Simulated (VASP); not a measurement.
Output of a VASP run:

### OSZICAR
```
       N       E                     dE             d eps       ncg     rms          rms(c)
DAV:   1     0.741943147654E+02    0.74194E+02   -0.60154E+03   638   0.113E+03
DAV:   2    -0.439018832583E+01   -0.78585E+02   -0.74875E+02   947   0.293E+02
DAV:   3    -0.108115180309E+02   -0.64213E+01   -0.61902E+01  1054   0.659E+01
DAV:   4    -0.109135914158E+02   -0.10207E+00   -0.10187E+00  1062   0.732E+00
DAV:   5    -0.109146562411E+02   -0.10648E-02   -0.10626E-02  1032   0.729E-01    0.139E+01
DAV:   6    -0.106191638010E+02    0.29549E+00   -0.88808E-01  1025   0.566E+00    0.969E+00
DAV:   7    -0.106344280393E+02   -0.15264E-01   -0.17407E-01  1097   0.281E+00    0.312E+00
DAV:   8    -0.106368689124E+02   -0.24409E-02   -0.23913E-02   995   0.106E+00    0.118E-01
DAV:   9    -0.106372383932E+02   -0.36948E-03   -0.76254E-04   838   0.239E-01    0.120E-01
DAV:  10    -0.106375612382E+02   -0.32284E-03   -0.48718E-04   859   0.166E-01    0.719E-02
DAV:  11    -0.106375508270E+02    0.10411E-04   -0.77216E-05  1049   0.582E-02    0.218E-02
DAV:  12    -0.106375516954E+02   -0.86833E-06   -0.30256E-06   800   0.150E-02    0.122E-02
DAV:  13    -0.106375516694E+02    0.25952E-07   -0.82910E-07  1108   0.799E-03
   1 F= -.11241270E+02 E0= -.11241270E+02  d E =-.243500E-12
```

OUTCAR:
```
------------------------ aborting loop because EDIFF is reached ----------------------------------------
  Edisp (eV):   -0.60372
  FORCE on cell =-STRESS in cart. coord.  units (eV):
  Direction    XX          YY          ZZ          XY          YZ          ZX
  --------------------------------------------------------------------------------------
  Total      -0.54024    -0.54024    -0.54024     0.00000    -0.00000     0.00000
  in kB     -17.15220   -17.15220   -17.15220     0.00000    -0.00000     0.00000
  external pressure =      -17.15 kB  Pullay stress =        0.00 kB
  volume of cell :       50.46
      direct lattice vectors                 reciprocal lattice vectors
     0.000000000  2.933030943  2.933030943    -0.170472119  0.170472119  0.170472119
     2.933030943  0.000000000  2.933030943     0.170472119 -0.170472119  0.170472119
     2.933030943  2.933030943  0.000000000     0.170472119  0.170472119 -0.170472119
  FREE ENERGIE OF THE ION-ELECTRON SYSTEM (eV)
  ---------------------------------------------------
  free  energy   TOTEN  =       -11.2412699578 eV

  energy  without entropy=      -11.2412699578  energy(sigma->0) =      -11.24126996
```
(Selected blocks of OUTCAR.)

POSCAR:
```
EuS
1
    0.0000000000     2.9330309434     2.9330309434
    2.9330309434     0.0000000000     2.9330309434
    2.9330309434     2.9330309434     0.0000000000
Eu S
1 1
Direct
  0.0000000000   0.0000000000   0.0000000000
  0.5000000000   0.5000000000   0.5000000000
```

### Question
Reconstruct the remaining input files.

### Answer
One answer among several that fit: the input of the run itself, PBE GGA with D4 dispersion, plane waves, VASP's PBE PAW potentials (set 64).

**INCAR**
```
SYSTEM=EuS
PREC=Accurate; ENCUT=520; LREAL=.FALSE.
LASPH=.TRUE.
EDIFF=1E-7; NELM=100; ALGO=Normal
LMAXMIX=6
ISMEAR=0; SIGMA=0.05
GGA=PE; IVDW=13
ISIF=2
LWAVE=.FALSE.; LCHARG=.FALSE.
```

**KPOINTS**
```
Automatic mesh
0
Gamma
8 8 8
0 0 0
```

POTCAR, in this order: Eu_2 S (PBE.64 set). Program: vasp_std.

The 4f electrons are frozen in the core of the lanthanide potential, so 4f levels, which can set the real gap, and their magnetism are missing.

The compound is EuS in the rock salt structure. This cell is one point of a volume scan, at 1.03 of the reference volume.
